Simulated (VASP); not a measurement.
Level of theory: PBE GGA, VASP's PBE PAW potentials (set 64) (plane waves; VASP).

The input files of a VASP run:

File KPOINTS:
```
Automatic
0
G
 9 9 3
```

### INCAR
```
ISMEAR  =  -1   # Fermi-Dirac
SIGMA  =  0.1   # width (eV)
LREAL  =  F   # projection in real space or not
ALGO  =  Normal   # blocked Davidson
ISIF  =  2   # forces and stress, cell fixed
NELM  =  100   # most electronic steps
LMAXMIX  =  4
LCHARG  =  F
EDIFF  =  1E-6
LASPH  =  T
LWAVE  =  F
ENCUT  =  400   # plane-wave cut-off (eV)
GGA  =  PE   # PBE
PREC  =  Accurate
SYSTEM  =  InN
```

File POSCAR:
```
InN
1
    3.3326090000     0.0000000000     0.0000000000
   -1.6663050000     2.8861240000     0.0000000000
    0.0000000000     0.0000000000    10.9101070000
In N
4 4
Direct
  0.0000000000   0.0000000000   0.0000000000
  0.0000000000   0.0000000000   0.5000000000
  0.6666670000   0.3333330000   0.7501800000
  0.3333330000   0.6666670000   0.2501800000
  0.0000000000   0.0000000000   0.8121600000
  0.0000000000   0.0000000000   0.3121600000
  0.6666670000   0.3333330000   0.5632900000
  0.3333330000   0.6666670000   0.0632900000
```

POTCAR, in this order: In_d N (PBE.64 set). Program: vasp_std.

At this cut-off the stress carries a Pulay error, which pulls relaxed volumes low. Unless said otherwise, spin-orbit coupling is left out, though it shifts the bands of the heavy elements here.

Question: What does the run give for the energy per atom (σ→0), pressure and largest force?

Answer: 
The energy per atom (σ→0) comes out as -5.040 eV/atom. The pressure is 37.13 GPa. The largest force comes out as 0.134 eV/Å.

File OSZICAR:
```
...
DAV:   8    -0.403379230978E+02    0.81055E-01   -0.43759E-01  3106   0.738E+00    0.277E+00
DAV:   9    -0.403190202077E+02    0.18903E-01   -0.89630E-02  3258   0.350E+00    0.584E-01
DAV:  10    -0.403188144142E+02    0.20579E-03   -0.82124E-03  3104   0.942E-01    0.493E-01
DAV:  11    -0.403193030474E+02   -0.48863E-03   -0.61571E-03  3302   0.498E-01    0.125E-01
DAV:  12    -0.403191858779E+02    0.11717E-03   -0.91126E-04  2890   0.277E-01    0.101E-01
DAV:  13    -0.403191925310E+02   -0.66532E-05   -0.85889E-05  2880   0.954E-02    0.617E-02
DAV:  14    -0.403191931197E+02   -0.58869E-06   -0.31666E-06  1890   0.250E-02
   1 F= -.40319193E+02 E0= -.40317374E+02  d E =-.363752E-02
```

The structure was generated: InN was put into an ordered model structure, which need not be its known phase. The cell was not relaxed at this level, and its volume differs by -5.9 % from the start's, which was itself already compressed, hence the high pressure.
